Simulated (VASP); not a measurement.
# KLuTeS with LDA: from relaxation to properties, part 2 of 6

Wanted: the relaxed cell of KLuTeS and its properties. The cell is invented: it takes the structure of a Materials Project entry for LuCuS2 (space group 156 there), with some of its atoms replaced by other elements, volume scaled by an estimate. It may not be a known or stable phase.

VASP 6.6.1; LDA, 4f electrons in the core; plane waves and PAW (Lu_3, Te, K_sv, S); invented cell.

Still holding for the runs below: The data set Lu_3 holds the 4f electrons frozen in the core, so no f bands or f moments appear.

So far, gap on the k-mesh (eV): step 2 (rough relaxation of the start cell) 1.29.

## (3) Full relaxation (LDA)

Properties are meant for the cell that this level of theory prefers, so cell and atoms are relaxed first (ISIF = 3) until forces and stress are small; EDIFFG sets the threshold.

Contents of INCAR:

```
SYSTEM = KLuTeS
PREC = Accurate
ENCUT = 400
EDIFF = 1E-06
NELM = 100
ISMEAR = -1
SIGMA = 0.05
LREAL = .FALSE.
ALGO = Normal
GGA = CA
NBANDS = 21
LORBIT = 11
LWAVE = .FALSE.
LCHARG = .FALSE.
KPAR = 2
IBRION = 2
NSW = 60
ISIF = 3
EDIFFG = -0.01
```

Contents of POSCAR:

```
KLuTeS
1.0
    4.1290316779      0.0000000000      0.0000000000
   -2.0645158389      3.5758463451      0.0000000000
    0.0000000000      0.0000000000      8.1608710156
Lu Te K S
1 1 1 1
Direct
    0.3333333300      0.6666666700      0.9676033532
    0.0000000000      0.0000000000      0.1903155856
    0.6666666700      0.3333333300      0.4611970920
    0.6666666700      0.3333333300      0.8238839692
```

Contents of KPOINTS:

```
Automatic mesh
0
Gamma
6 6 3
0 0 0
```

Potentials, in the order of the species: Lu_3, Te, K_sv and S (PBE family, release 64).

Launch:

```bash
mpirun -np 2 vasp_std
```

The log of the run:

```text
[banner, memory and clock lines left out]
running    2 mpi-ranks, on    1 nodes
 distrk:  each k-point on    1 cores,    2 groups
 distr:  one band on    1 cores,    1 groups

 POSCAR found type information on POSCAR LuTeK S
 POSCAR found :  4 types and       4 ions
 [... a notice as in an earlier step ...]

 LDA part: xc-table for (Slater(with rela. corr.)+CA(PZ))
 , standard interpolation
 POSCAR, INCAR and KPOINTS ok, starting setup
 FFT: planning ... GRIDC
 FFT: planning ... GRID_SOFT
 FFT: planning ... GRID
 WAVECAR not read
 entering main loop
       N       E                     dE             d eps       ncg     rms          rms(c)
DAV:   1     0.162096539429E+03    0.16210E+03   -0.11607E+04  1096   0.114E+03
DAV:   2    -0.848613124191E+01   -0.17058E+03   -0.16391E+03  1236   0.444E+02
DAV:   3    -0.209669995258E+02   -0.12481E+02   -0.12322E+02  1240   0.843E+01
DAV:   4    -0.217119747326E+02   -0.74498E+00   -0.74308E+00  1246   0.129E+01
DAV:   5    -0.218073173296E+02   -0.95343E-01   -0.95324E-01  1049   0.286E+00    0.231E+01
DAV:   6    -0.209934317154E+02    0.81389E+00   -0.20261E+00  1236   0.120E+01    0.154E+01
DAV:   7    -0.209012999432E+02    0.92132E-01   -0.12193E+00  1140   0.864E+00    0.176E+00
DAV:   8    -0.208730431241E+02    0.28257E-01   -0.26942E-01  1178   0.428E+00    0.553E-01
DAV:   9    -0.208738862625E+02   -0.84314E-03   -0.12977E-02   868   0.707E-01    0.241E-01
DAV:  10    -0.208741250917E+02   -0.23883E-03   -0.19855E-03  1236   0.273E-01    0.105E-01
DAV:  11    -0.208742614144E+02   -0.13632E-03   -0.35200E-04  1058   0.132E-01    0.435E-02
DAV:  12    -0.208742993190E+02   -0.37905E-04   -0.12578E-04   951   0.673E-02    0.307E-02
DAV:  13    -0.208743071919E+02   -0.78729E-05   -0.21319E-05  1126   0.245E-02    0.126E-02
DAV:  14    -0.208743074260E+02   -0.23408E-06   -0.17102E-06   749   0.118E-02
   1 F= -.20874307E+02 E0= -.20874307E+02  d E =-.208743E+02
 curvature:   0.00 expect dE= 0.000E+00 dE for cont linesearch  0.000E+00
 trial: gam= 0.00000 g(F)=  0.496E-04 g(S)=  0.141E-02 ort = 0.000E+00 (trialstep = 0.100E+01)
 search vector abs. value=  0.146E-02
 bond charge predicted
       N       E                     dE             d eps       ncg     rms          rms(c)
DAV:   1    -0.208774471669E+02   -0.31400E-02   -0.11402E-01  1007   0.317E+00    0.387E-01
DAV:   2    -0.208759765814E+02    0.14706E-02   -0.57345E-03  1150   0.612E-01    0.154E-01
DAV:   3    -0.208754415210E+02    0.53506E-03   -0.95307E-04  1042   0.201E-01    0.838E-02
DAV:   4    -0.208753637716E+02    0.77749E-04   -0.19631E-04  1272   0.128E-01    0.343E-02
DAV:   5    -0.208753468031E+02    0.16968E-04   -0.54289E-05  1209   0.484E-02    0.146E-02
DAV:   6    -0.208753470375E+02   -0.23432E-06   -0.67718E-06   974   0.175E-02
   2 F= -.20875347E+02 E0= -.20875347E+02  d E =-.103961E-02
[... from here on, the cycles between the ionic steps are left out ...]
   3 F= -.20875576E+02 E0= -.20875575E+02  d E =-.126812E-02
   4 F= -.20875695E+02 E0= -.20875695E+02  d E =-.119450E-03
   5 F= -.20875705E+02 E0= -.20875705E+02  d E =-.129530E-03
   6 F= -.20875705E+02 E0= -.20875705E+02  d E =-.129608E-03
   7 F= -.20875670E+02 E0= -.20875670E+02  d E =-.946993E-04
   8 F= -.20875704E+02 E0= -.20875704E+02  d E =-.128179E-03
   9 F= -.20875705E+02 E0= -.20875705E+02  d E =-.129456E-03
  10 F= -.20875726E+02 E0= -.20875726E+02  d E =-.209820E-04
 trial-energy change:   -0.000021  1 .order   -0.000020   -0.000026   -0.000014
 step:   2.3981(harm=  2.3981)  dis= 0.00128  next Energy=   -20.875734 (dE=-0.287E-04)
 bond charge predicted
       N       E                     dE             d eps       ncg     rms          rms(c)
DAV:   1    -0.208757386289E+02   -0.12524E-04   -0.33555E-03   980   0.604E-01    0.403E-02
DAV:   2    -0.208757370149E+02    0.16141E-05   -0.19392E-04  1134   0.118E-01    0.171E-02
DAV:   3    -0.208757308913E+02    0.61236E-05   -0.10204E-05  1174   0.246E-02    0.906E-03
DAV:   4    -0.208757294064E+02    0.14849E-05   -0.25697E-06   823   0.142E-02    0.340E-03
DAV:   5    -0.208757292192E+02    0.18724E-06   -0.38364E-07   512   0.749E-03
  11 F= -.20875729E+02 E0= -.20875729E+02  d E =-.242168E-04
 curvature:  -1.16 expect dE=-0.205E-04 dE for cont linesearch -0.139E-05
 trial: gam= 0.00000 g(F)=  0.528E-05 g(S)=  0.125E-04 ort =-0.527E-05 (trialstep = 0.136E+01)
 search vector abs. value=  0.177E-04
 reached required accuracy - stopping structural energy minimisation
```

Run time: 36 s. Hardware: 2 MPI ranks of Intel Xeon 6975P-C (Granite Rapids), shared host; peak memory 0.4 GiB; 68 s of CPU time.

OUTCAR, selected parts (step 3):

```text
  LATTYP: Found a hexagonal cell.
 ALAT       =     4.1290316779
 C/A-ratio  =     1.9764612268

The static configuration has the point symmetry C_3v.

 Found     17 irreducible k-points:

   k-points           NKPTS =     17   k-points in BZ     NKDIM =     17   number of bands    NBANDS=     21

   dimension x,y,z NGX =    28 NGY =   28 NGZ =   54
   dimension x,y,z NGXF=    56 NGYF=   56 NGZF=  108

   ENCUT  =  400.0 eV  29.40 Ry    5.42 a.u.   6.73  6.73 13.31*2*pi/ulx,y,z

   NELECT =      30.0000    total number of electrons

 E-fermi :   3.4889

 k-point     1 :       0.0000    0.0000    0.0000
  band No.  band energies     occupation
    ...
     11       0.0814      2.00000
     12       0.0814      2.00000
     13       1.4373      2.00000
     14       2.7982      2.00000
     15       2.7982      2.00000
     16       4.0728      0.00002
     17       5.3341      0.00000
     18       5.3341      0.00000
     19       5.6741      0.00000
     20       7.4073      0.00000
    ...

 k-point     2 :       0.1667    0.0000    0.0000
  band No.  band energies     occupation
    ...
     11      -0.2965      2.00000
     12       0.1532      2.00000
     13       1.3895      2.00000
     14       1.7453      2.00000
     15       2.4052      2.00000
     16       4.5970      0.00000
     17       5.1071      0.00000
     18       5.8379      0.00000
     19       6.1314      0.00000
     20       7.0087      0.00000
    ...

  Total       -0.0225570     -0.0225570      0.0039096     -0.0000000      0.0000000      0.0000000
  in kB       -0.3002784     -0.3002784      0.0520451     -0.0000000      0.0000000      0.0000000
  external PRESSURE =      -0.1828372 kB  Pullay stress =       0.0000000 kB

  energy-cutoff  :      400.00
  volume of cell :      120.36
      direct lattice vectors                 reciprocal lattice vectors
     4.114813779 -0.000000000 -0.000000000     0.243024364  0.140310181  0.000000000
    -2.057406890  3.563533284  0.000000000     0.000000000  0.280620362 -0.000000000
    -0.000000000  0.000000000  8.207993330     0.000000000 -0.000000000  0.121832458

 POSITION                                       TOTAL-FORCE (eV/Angst)
 -----------------------------------------------------------------------------------
     -0.00000      2.37569      7.94498         0.000000     -0.000000     -0.006732
      4.11481     -0.00000      1.55896        -0.000000      0.000000      0.003510
      2.05741      1.18784      3.78767        -0.000000      0.000000      0.006441
      2.05741      1.18784      6.76052         0.000000     -0.000000     -0.003219
 -----------------------------------------------------------------------------------
    total drift:                               -0.000025      0.000014     -0.000443

  FREE ENERGIE OF THE ION-ELECTRON SYSTEM (eV)
  ---------------------------------------------------
  free  energy   TOTEN  =       -20.8757292192 eV

  energy  without entropy=      -20.8757289908  energy(sigma->0) =      -20.87572910

 total charge
# of ion       s       p       d       tot
------------------------------------------
    1        0.362   6.598   0.997   7.957
    2        1.351   2.173   0.013   3.538
    3        1.964   5.518   0.047   7.528
    4        1.312   2.432   0.000   3.744
--------------------------------------------------
tot          4.988  16.721   1.057  22.766

[... 2 parts as in an earlier step ...]

[... 7 further parts left out ...]
```

CONTCAR:

```
KLuTeS
   1.00000000000000
     4.1148137793744892   -0.0000000000001993   -0.0000000000000000
    -2.0574068896375888    3.5635332835918714    0.0000000000000000
    -0.0000000000000000    0.0000000000000000    8.2079933304085877
  Lu              Te              K               S
     1     1     1     1
Direct
     0.3333333300000021    0.6666666699999979    0.9679567233138477
     1.0000000000000000    0.0000000000000000    0.1899317230886509
     0.6666666699999979    0.3333333300000021    0.4614612361769208
     0.6666666699999979    0.3333333300000021    0.8236503174205716
```

The steps of the relaxation:

| step | energy less that of the first step (eV) | largest force (eV/Å) | pressure (GPa) | volume (Å³) |
| --- | --- | --- | --- | --- |
| 1 | 0.0000 | 0.0262 | -0.06 | 120.49 |
| 2 | -0.0010 | 0.0172 | 0.02 | 120.28 |
| 3 | -0.0013 | 0.0375 | 0.10 | 120.11 |
| 4 | -0.0014 | 0.0126 | -0.04 | 120.42 |
| 5 | -0.0014 | 0.0163 | -0.02 | 120.35 |
| 6 | -0.0014 | 0.0195 | -0.03 | 120.34 |
| 7 | -0.0014 | 0.0274 | 0.04 | 120.23 |
| 8 | -0.0014 | 0.0187 | 0.01 | 120.33 |
| 9 | -0.0014 | 0.0154 | 0.01 | 120.34 |
| 10 | -0.0014 | 0.0116 | -0.01 | 120.35 |
| 11 | -0.0014 | 0.0067 | -0.02 | 120.36 |

| conventional cell, symmetrised | before | after | change |
| --- | --- | --- | --- |
| a (Å) | 4.129 | 4.115 | -0.3 % |
| b (Å) | 4.129 | 4.115 | -0.3 % |
| c (Å) | 8.161 | 8.208 | +0.6 % |
| volume (Å³/atom) | 30.12 | 30.09 | -0.1 % |

The relaxed structure:

```xyz
4
Lattice="4.1148 0.0000 0.0000 -2.0574 3.5635 0.0000 0.0000 0.0000 8.2080" Properties=species:S:1:pos:R:3 pbc="T T T"
Lu    0.0000    2.3757    7.9450
Te    0.0000    0.0000    1.5590
K     2.0574    1.1878    3.7877
S     2.0574    1.1878    6.7605
```

This step gave:

```
irreducible k-points            : 17
free energy (TOTEN)             : -20.88 eV
Fermi energy                    : 3.489 eV
pressure                        : -0.01828 GPa
SCF cycles over all ionic steps : 61
gap on the k-mesh               : 1.247 eV
least direct gap on the k-mesh  : 1.275 eV
```

It ends with a largest force of 0.007 eV/Å and a pressure of -0.02 GPa.

(Continued in part 3 of 6.)

[Lines on the potential files, build, host, timing and source positions are cut from VASP's logs without a mark.]

[Logs are printed without paths, hosts, clocks, repeated set-up lines and the standing remarks that a program may print on its own settings, such as how far it seeks lower states.]

[Hosts, paths, dates, database ids (printed as entryN), source tags and the programs' standing remarks are cut or masked in the printed files.]

[A measured line is paired with the nearest computed mode of its activity, which favours agreement.]

[In band tables of VASP the shares of atoms and orbitals are scaled to a sum of 1 inside the atoms' spheres.]
